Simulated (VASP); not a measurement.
Computed with PBE GGA, VASP's PBE PAW potentials (set 64) (plane waves; VASP).

The input files of a VASP run:

### INCAR
```
SYSTEM = ZnS
PREC = Accurate
ENCUT = 300
EDIFF = 1E-6
NELM = 100
ALGO = Normal
LREAL = Auto
LASPH = .TRUE.
ISMEAR = 0
SIGMA = 0.05
GGA = PE
LMAXMIX = 4
LWAVE = .FALSE.
LCHARG = .FALSE.
ISIF = 2
```

KPOINTS:
```
Automatic mesh
0
Gamma
  5 5 1
```

POSCAR:
```
ZnS
1
    3.7695480000     0.0000000000     0.0000000000
   -1.8847740000     3.2645240000     0.0000000000
    0.0000000000     0.0000000000    30.8334370000
Zn S
10 10
Direct
  0.6666670000   0.3333330000   0.2000000000
  0.3333330000   0.6666670000   0.7000000000
  0.0000000000   0.0000000000   0.8000000000
  0.0000000000   0.0000000000   0.3000000000
  0.6666670000   0.3333330000   0.9000000000
  0.3333330000   0.6666670000   0.4000000000
  0.3333330000   0.6666670000   0.1001000000
  0.6666670000   0.3333330000   0.6001000000
  0.0000000000   0.0000000000   0.0001000000
  0.0000000000   0.0000000000   0.5001000000
  0.6666670000   0.3333330000   0.2749000000
  0.3333330000   0.6666670000   0.7749000000
  0.0000000000   0.0000000000   0.0750000000
  0.0000000000   0.0000000000   0.5750000000
  0.6666670000   0.3333330000   0.6750000000
  0.3333330000   0.6666670000   0.1750000000
  0.0000000000   0.0000000000   0.8749000000
  0.0000000000   0.0000000000   0.3749000000
  0.3333330000   0.6666670000   0.4751000000
  0.6666670000   0.3333330000   0.9751000000
```

POTCAR, in this order: Zn S (PBE.64 set). Program: vasp_std.

At this cut-off the stress carries a Pulay error, which pulls relaxed volumes low.

Q: Predict the energy per atom (σ→0), pressure, band gap (on the k-mesh).

A: 
The energy per atom (σ→0) is -3.403 eV/atom and the band gap (on the k-mesh) comes out as 2.29 eV. The pressure is 4.80 GPa.

File OSZICAR:
```
...
DAV:  16    -0.680578725990E+02    0.45521E-05   -0.75230E-07   776   0.152E-02    0.144E-01
DAV:  17    -0.680578026501E+02    0.69949E-04   -0.77994E-05  1432   0.133E-01    0.897E-02
DAV:  18    -0.680577811415E+02    0.21509E-04   -0.70053E-05  1656   0.601E-02    0.441E-02
DAV:  19    -0.680577795093E+02    0.16321E-05   -0.13994E-05  1208   0.265E-02    0.316E-02
DAV:  20    -0.680577756699E+02    0.38394E-05   -0.59178E-06  1152   0.273E-02    0.161E-02
DAV:  21    -0.680577733854E+02    0.22846E-05   -0.47600E-06  1024   0.342E-02    0.577E-03
DAV:  22    -0.680577734498E+02   -0.64458E-07   -0.35076E-06   896   0.642E-03
   1 F= -.68057773E+02 E0= -.68057773E+02  d E =-.389799E-12
```

The structure comes from a computed database's ZnS entry; how it stands against other phases isn't given here. The cell in the POSCAR was made by scaling an earlier cell's lattice by 0.97, which makes its volume 8.7 % smaller, and it was held fixed in this run. The pressure and gap are thus those of a compressed crystal.
